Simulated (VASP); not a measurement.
## CoF$_{2}$ (space group P4_2/mnm): computed properties

Level of theory: r2SCAN meta-GGA, VASP's PBE PAW potentials (set 64) (plane waves; VASP).

```yaml
space_group: P4_2/mnm (136)
cell: a = 4.645 Å, b = 4.645 Å, c = 3.203 Å, α = 90.00°, β = 90.00°, γ = 90.00°
volume_per_atom: 11.52 Å^3/atom
band gap (over mesh and band path): 1.62 eV
smallest direct gap (over mesh and band path): 1.70 eV
cell_moment: 6.00 μB
density: 4.66 g/cm³
```

```xyz
6
Lattice="4.6453 0.0000 0.0000 0.0000 4.6453 0.0000 0.0000 0.0000 3.2033" Properties=species:S:1:pos:R:3 pbc="T T T"
Co     0.0000     0.0000     0.0000
Co     2.3226     2.3226     1.6016
F      1.4120     1.4120     0.0000
F      3.2333     3.2333     0.0000
F      0.9106     3.7346     1.6016
F      3.7346     0.9106     1.6016
```

The run has a spin-polarised start. The values are for the ferromagnetic state; real CoF$_{2}$ orders antiferromagnetically at low temperature. Other spin orders were not tried in this run.

The structure comes from a computed database's CoF2 entry (P4_2/mnm); how it stands against other phases isn't given here. It was relaxed first. Symmetry was kept, so distortions that lower it aren't found.
